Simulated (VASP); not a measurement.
Method: LDA (Ceperley-Alder, Perdew-Zunger), VASP's LDA PAW potentials (set 64) (plane waves; VASP).

Input for VASP

**INCAR**
```
ENCUT = 400
EDIFF = 1E-6   # SCF stop (eV)
SYSTEM = CaCl2
ALGO = Normal
IBRION = 2   # conjugate gradients
ISIF = 3
NELM = 100
NSW = 60
SIGMA = 0.05
LCHARG = F
LWAVE = F
EDIFFG = -0.02   # ionic stop
ISMEAR = 0
LASPH = T   # aspherical one-centre terms
PREC = Accurate
LREAL = F   # projection in real space or not
```

**POSCAR**
```
CaCl2
1.0
  4.0669480005   0.0000000000   0.0000000000
  0.0000000000   6.1061834393   0.0000000000
  0.0000000000   0.0000000000   6.3149201938
Ca Cl
2 4
Direct
  0.0000000000   0.0000000000   0.0000000000
  0.5000000000   0.5000000000   0.5000000000
  0.0000000000   0.2766252967   0.3265685774
  0.5000000000   0.7766252967   0.1734314226
  0.5000000000   0.2233747033   0.8265685774
  0.0000000000   0.7233747033   0.6734314226
```

### KPOINTS
```
Regular mesh
0
Gamma
 5 4 3
0 0 0
```

POTCAR, in this order: Ca_sv Cl (LDA.64 set). Program: vasp_std.

Output of the run:

OUTCAR:
```
 ion  position               nearest neighbor table
   1  0.000  0.000  0.000-   3 2.67   6 2.67   5 2.68   4 2.68   4 2.68   5 2.68
   2  0.500  0.500  0.500-   4 2.67   5 2.67   3 2.68   6 2.68   3 2.68   6 2.68
   3  0.000  0.277  0.327-   1 2.67   2 2.68   2 2.68
   4  0.500  0.777  0.173-   2 2.67   1 2.68   1 2.68
   5  0.500  0.223  0.827-   2 2.67   1 2.68   1 2.68
   6  0.000  0.723  0.673-   1 2.67   2 2.68   2 2.68
  LATTYP: Found a simple orthorhombic cell.
 ALAT       =     4.0669480005
 B/A-ratio  =     1.5014166492
 C/A-ratio  =     1.5527418086
 Subroutine PRICEL returns:
 Original cell was already a primitive cell.
 Subroutine GETGRP returns: Found  8 space group operations
The static configuration has the point symmetry C_2h.
 The point group associated with its full space group is D_2h.
The dynamic configuration has the point symmetry C_2h.
 Subroutine INISYM returns: Found  8 space group operations
 Subroutine IBZKPT returns following result:
 Found     18 irreducible k-points:

 Following reciprocal coordinates:
            Coordinates               Weight
  0.000000  0.000000  0.000000      1.000000
  0.200000  0.000000  0.000000      2.000000
  0.400000  0.000000  0.000000      2.000000
  0.000000  0.250000  0.000000      2.000000
  0.200000  0.250000  0.000000      4.000000
  0.400000  0.250000  0.000000      4.000000
  0.000000  0.500000  0.000000      1.000000
  0.200000  0.500000  0.000000      2.000000
  0.400000  0.500000  0.000000      2.000000
  0.000000  0.000000  0.333333      2.000000
  0.200000  0.000000  0.333333      4.000000
  0.400000  0.000000  0.333333      4.000000
  0.000000  0.250000  0.333333      4.000000
  0.200000  0.250000  0.333333      8.000000
  0.400000  0.250000  0.333333      8.000000
  0.000000  0.500000  0.333333      2.000000
  0.200000  0.500000  0.333333      4.000000
...
```

File OSZICAR:
```
...
       N       E                     dE             d eps       ncg     rms          rms(c)
DAV:   1    -0.280304975066E+02    0.99324E-02   -0.43782E+00  1008   0.978E+00    0.922E-01
DAV:   2    -0.280445290057E+02   -0.14031E-01   -0.20540E-01  1204   0.234E+00    0.480E-01
DAV:   3    -0.280429956500E+02    0.15334E-02   -0.33827E-03  1244   0.386E-01    0.315E-01
DAV:   4    -0.280417640645E+02    0.12316E-02   -0.62659E-03  1384   0.482E-01    0.106E-01
DAV:   5    -0.280418005478E+02   -0.36483E-04   -0.83839E-04  1180   0.154E-01    0.525E-02
DAV:   6    -0.280417550542E+02    0.45494E-04   -0.11920E-04  1272   0.621E-02    0.288E-02
DAV:   7    -0.280417514317E+02    0.36226E-05   -0.80157E-05  1144   0.480E-02    0.240E-02
DAV:   8    -0.280417512814E+02    0.15032E-06   -0.60868E-06   980   0.124E-02
  12 F= -.28041751E+02 E0= -.28041751E+02  d E =-.309283E-02
       N       E                     dE             d eps       ncg     rms          rms(c)
DAV:   1    -0.279976275289E+02    0.44124E-01   -0.17545E+01  1008   0.196E+01    0.192E+00
DAV:   2    -0.280537276165E+02   -0.56100E-01   -0.83223E-01  1208   0.470E+00    0.979E-01
DAV:   3    -0.280474622811E+02    0.62653E-02   -0.13551E-02  1232   0.782E-01    0.644E-01
DAV:   4    -0.280425650725E+02    0.48972E-02   -0.25959E-02  1392   0.981E-01    0.212E-01
DAV:   5    -0.280427110197E+02   -0.14595E-03   -0.35545E-03  1200   0.317E-01    0.108E-01
DAV:   6    -0.280425452416E+02    0.16578E-03   -0.37513E-04  1304   0.110E-01    0.678E-02
DAV:   7    -0.280425017591E+02    0.43483E-04   -0.32843E-04  1140   0.100E-01    0.363E-02
DAV:   8    -0.280425051471E+02   -0.33880E-05   -0.31456E-05  1432   0.311E-02    0.440E-02
DAV:   9    -0.280425048496E+02    0.29744E-06   -0.10341E-06   748   0.574E-03
  13 F= -.28042505E+02 E0= -.28042505E+02  d E =-.384639E-02
       N       E                     dE             d eps       ncg     rms          rms(c)
DAV:   1    -0.280464689228E+02   -0.39638E-02   -0.12463E+00  1008   0.580E+00    0.604E-01
DAV:   2    -0.280464473966E+02    0.21526E-04   -0.62775E-02  1128   0.144E+00    0.273E-01
DAV:   3    -0.280453533248E+02    0.10941E-02   -0.19648E-03  1184   0.304E-01    0.162E-01
DAV:   4    -0.280449767934E+02    0.37653E-03   -0.16308E-03  1352   0.252E-01    0.607E-02
DAV:   5    -0.280450009005E+02   -0.24107E-04   -0.23767E-04  1408   0.659E-02    0.247E-02
DAV:   6    -0.280450073052E+02   -0.64047E-05   -0.14581E-05  1464   0.166E-02    0.197E-02
DAV:   7    -0.280450121928E+02   -0.48876E-05   -0.13797E-05  1428   0.225E-02    0.770E-03
DAV:   8    -0.280450114728E+02    0.72003E-06   -0.33114E-06   940   0.133E-02
  14 F= -.28045011E+02 E0= -.28045011E+02  d E =-.250662E-02
       N       E                     dE             d eps       ncg     rms          rms(c)
DAV:   1    -0.280466226543E+02   -0.16105E-02   -0.88566E-01  1008   0.488E+00    0.516E-01
DAV:   2    -0.280466047423E+02    0.17912E-04   -0.44650E-02  1120   0.121E+00    0.226E-01
DAV:   3    -0.280458299469E+02    0.77480E-03   -0.13952E-03  1184   0.256E-01    0.134E-01
DAV:   4    -0.280455685637E+02    0.26138E-03   -0.11423E-03  1352   0.210E-01    0.505E-02
DAV:   5    -0.280455856443E+02   -0.17081E-04   -0.16720E-04  1412   0.551E-02    0.206E-02
DAV:   6    -0.280455901327E+02   -0.44883E-05   -0.10069E-05  1356   0.138E-02    0.164E-02
DAV:   7    -0.280455935544E+02   -0.34217E-05   -0.95636E-06  1384   0.184E-02    0.619E-03
DAV:   8    -0.280455930628E+02    0.49156E-06   -0.20956E-06   744   0.110E-02
  15 F= -.28045593E+02 E0= -.28045593E+02  d E =-.308821E-02
       N       E                     dE             d eps       ncg     rms          rms(c)
DAV:   1    -0.280473285055E+02   -0.17350E-02   -0.36863E-01  1012   0.324E+00    0.301E-01
DAV:   2    -0.280477353528E+02   -0.40685E-03   -0.18006E-02  1200   0.757E-01    0.158E-01
DAV:   3    -0.280474481383E+02    0.28721E-03   -0.47509E-04  1432   0.146E-01    0.985E-02
DAV:   4    -0.280472774796E+02    0.17066E-03   -0.61084E-04  1404   0.161E-01    0.266E-02
DAV:   5    -0.280472795404E+02   -0.20608E-05   -0.71399E-05  1336   0.461E-02    0.185E-02
DAV:   6    -0.280472780241E+02    0.15163E-05   -0.62229E-06  1076   0.162E-02    0.101E-02
DAV:   7    -0.280472780511E+02   -0.26993E-07   -0.62093E-06  1128   0.170E-02
  16 F= -.28047278E+02 E0= -.28047278E+02  d E =-.168499E-02
       N       E                     dE             d eps       ncg     rms          rms(c)
DAV:   1    -0.280508227096E+02   -0.35447E-02   -0.33304E+00  1012   0.977E+00    0.910E-01
DAV:   2    -0.280544768201E+02   -0.36541E-02   -0.16474E-01  1196   0.227E+00    0.475E-01
DAV:   3    -0.280518959458E+02    0.25809E-02   -0.42154E-03  1412   0.438E-01    0.296E-01
DAV:   4    -0.280503633493E+02    0.15326E-02   -0.56298E-03  1396   0.487E-01    0.806E-02
DAV:   5    -0.280503825766E+02   -0.19227E-04   -0.66554E-04  1344   0.140E-01    0.584E-02
DAV:   6    -0.280503665313E+02    0.16045E-04   -0.57937E-05  1364   0.488E-02    0.328E-02
DAV:   7    -0.280503651933E+02    0.13380E-05   -0.57698E-05  1156   0.509E-02    0.168E-02
DAV:   8    -0.280503645291E+02    0.66422E-06   -0.56093E-06  1004   0.146E-02
  17 F= -.28050365E+02 E0= -.28050365E+02  d E =-.477147E-02
       N       E                     dE             d eps       ncg     rms          rms(c)
DAV:   1    -0.280497723552E+02    0.59284E-03   -0.13411E+01  1008   0.197E+01    0.185E+00
DAV:   2    -0.280641780904E+02   -0.14406E-01   -0.67902E-01  1212   0.457E+00    0.953E-01
DAV:   3    -0.280537587062E+02    0.10419E-01   -0.16859E-02  1420   0.889E-01    0.596E-01
DAV:   4    -0.280476165666E+02    0.61421E-02   -0.23149E-02  1404   0.985E-01    0.162E-01
DAV:   5    -0.280476924481E+02   -0.75882E-04   -0.27616E-03  1344   0.285E-01    0.122E-01
DAV:   6    -0.280476240185E+02    0.68430E-04   -0.21340E-04  1376   0.937E-02    0.738E-02
DAV:   7    -0.280476103422E+02    0.13676E-04   -0.24696E-04  1144   0.107E-01    0.312E-02
DAV:   8    -0.280476099153E+02    0.42695E-06   -0.21786E-05  1408   0.275E-02    0.322E-02
DAV:   9    -0.280476097887E+02    0.12654E-06   -0.84544E-07   696   0.546E-03
  18 F= -.28047610E+02 E0= -.28047610E+02  d E =-.201673E-02
       N       E                     dE             d eps       ncg     rms          rms(c)
DAV:   1    -0.280526381784E+02   -0.50283E-02   -0.71266E+00  1008   0.143E+01    0.133E+00
DAV:   2    -0.280600109970E+02   -0.73728E-02   -0.33598E-01  1240   0.332E+00    0.715E-01
DAV:   3    -0.280541324408E+02    0.58786E-02   -0.96709E-03  1388   0.661E-01    0.442E-01
DAV:   4    -0.280507470338E+02    0.33854E-02   -0.11493E-02  1404   0.690E-01    0.118E-01
DAV:   5    -0.280507952847E+02   -0.48251E-04   -0.13296E-03  1348   0.197E-01    0.728E-02
DAV:   6    -0.280507829243E+02    0.12360E-04   -0.96652E-05  1252   0.624E-02    0.389E-02
DAV:   7    -0.280507856324E+02   -0.27081E-05   -0.84664E-05  1156   0.628E-02    0.201E-02
DAV:   8    -0.280507828738E+02    0.27586E-05   -0.13607E-05  1148   0.243E-02    0.152E-02
DAV:   9    -0.280507829139E+02   -0.40085E-07   -0.12038E-06   684   0.608E-03
  19 F= -.28050783E+02 E0= -.28050783E+02  d E =-.518985E-02
       N       E                     dE             d eps       ncg     rms          rms(c)
DAV:   1    -0.280529038512E+02   -0.21210E-02   -0.17506E-01  1008   0.254E+00    0.290E-01
DAV:   2    -0.280518798250E+02    0.10240E-02   -0.58543E-03  1108   0.522E-01    0.141E-01
DAV:   3    -0.280513204695E+02    0.55936E-03   -0.59945E-04  1192   0.161E-01    0.686E-02
DAV:   4    -0.280512070020E+02    0.11347E-03   -0.27097E-04  1160   0.105E-01    0.151E-02
DAV:   5    -0.280512049591E+02    0.20429E-05   -0.25403E-05  1412   0.301E-02    0.117E-02
DAV:   6    -0.280512049284E+02    0.30707E-07   -0.20564E-06   788   0.861E-03
  20 F= -.28051205E+02 E0= -.28051205E+02  d E =-.422015E-03
```

**OUTCAR**
```
------------------------ aborting loop because EDIFF is reached ----------------------------------------
  FORCE on cell =-STRESS in cart. coord.  units (eV):
  Direction    XX          YY          ZZ          XY          YZ          ZX
  --------------------------------------------------------------------------------------
  Total        0.0131110      0.0422536      0.0398704      0.0000000      0.0000000      0.0000000
  in kB        0.1363827      0.4395282      0.4147381      0.0000000      0.0000000      0.0000000
  external PRESSURE =       0.3302163 kB  Pullay stress =       0.0000000 kB
  volume of cell :      154.02
      direct lattice vectors                 reciprocal lattice vectors
     4.051581259  0.000000000  0.000000000     0.246817214  0.000000000  0.000000000
     0.000000000  6.017746857 -0.000000000     0.000000000  0.166175152 -0.000000000
     0.000000000  0.000000000  6.317264798     0.000000000  0.000000000  0.158296356
 POSITION                                       TOTAL-FORCE (eV/Angst)
 -----------------------------------------------------------------------------------
      0.00000      0.00000      0.00000         0.000000      0.000000      0.000000
      2.02579      3.00887      3.15863         0.000000      0.000000      0.000000
      0.00000      1.54886      2.18551         0.000000      0.002000      0.005565
      2.02579      4.55773      0.97312        -0.000000      0.002000     -0.005565
      2.02579      1.46002      5.34414         0.000000     -0.002000      0.005565
      4.05158      4.46889      4.13175         0.000000     -0.002000     -0.005565
 -----------------------------------------------------------------------------------
    total drift:                                0.000000      0.000000      0.000000
  FREE ENERGIE OF THE ION-ELECTRON SYSTEM (eV)
  ---------------------------------------------------
  free  energy   TOTEN  =       -28.0512049284 eV

  energy  without entropy=      -28.0512049284  energy(sigma->0) =      -28.05120493

 reached required accuracy - stopping structural energy minimisation
```
(Selected blocks of OUTCAR.)

CONTCAR:
```
CaCl2
   1.00000000000000
     4.0515812590772518    0.0000000000000000    0.0000000000000000
     0.0000000000000000    6.0177468566626775   -0.0000000000000000
     0.0000000000000000    0.0000000000000001    6.3172647976240164
  Ca              Cl
     2     4
Direct
     0.0000000000000000    0.0000000000000000    0.0000000000000000
     0.5000000000000000    0.5000000000000000    0.5000000000000000
     0.0000000000000000    0.2573816739044830    0.3459584308879154
     0.5000000000000000    0.7573816739044830    0.1540415691120847
     0.5000000000000000    0.2426183260955169    0.8459584308879153
     1.0000000000000000    0.7426183260955170    0.6540415691120847
```

### OUTCAR
```
 val. band max:       -0.1465362630   @ k =   0.0000   0.0000   0.0000

 cond. band min:       5.0294979989   @ k =   0.0000   0.0000   0.0000


 Fermi energy:         0.1733231702

 k-point     1 :       0.0000    0.0000    0.0000
  band No.  band energies     occupation
      1     -37.7014      2.00000
      2     -37.6990      2.00000
      3     -19.1388      2.00000
      4     -19.1376      2.00000
      5     -19.0589      2.00000
      6     -19.0584      2.00000
      7     -19.0411      2.00000
      8     -19.0315      2.00000
      9     -13.2833      2.00000
     10     -12.8051      2.00000
     11     -12.5870      2.00000
     12     -12.5542      2.00000
     13      -3.0309      2.00000
     14      -2.2435      2.00000
     15      -2.0631      2.00000
     16      -1.7893      2.00000
     17      -1.4125      2.00000
     18      -1.3233      2.00000
     19      -1.3178      2.00000
     20      -1.1410      2.00000
     21      -0.5158      2.00000
     22      -0.3198      2.00000
     23      -0.1775      2.00000
     24      -0.1465      2.00000
     25       5.0295      0.00000
     26       5.3538      0.00000
     27       5.8203      0.00000
     28       6.0471      0.00000

 k-point     2 :       0.2000    0.0000    0.0000
  band No.  band energies     occupation
      1     -37.6995      2.00000
      2     -37.6976      2.00000
      3     -19.1208      2.00000
      4     -19.1200      2.00000
      5     -19.0905      2.00000
      6     -19.0839      2.00000
      7     -19.0574      2.00000
      8     -19.0560      2.00000
      9     -13.1478      2.00000
     10     -12.7548      2.00000
     11     -12.6212      2.00000
     12     -12.5947      2.00000
     13      -2.8079      2.00000
     14      -2.0617      2.00000
     15      -1.9886      2.00000
     16      -1.9189      2.00000
     17      -1.6706      2.00000
     18      -1.5052      2.00000
     19      -1.2232      2.00000
     20      -1.0984      2.00000
...
```

The compound is CaCl2 in the sg58 structure. This run relaxes it. Symmetry was kept, so distortions that lower it aren't found. The start is the result of an earlier pass.
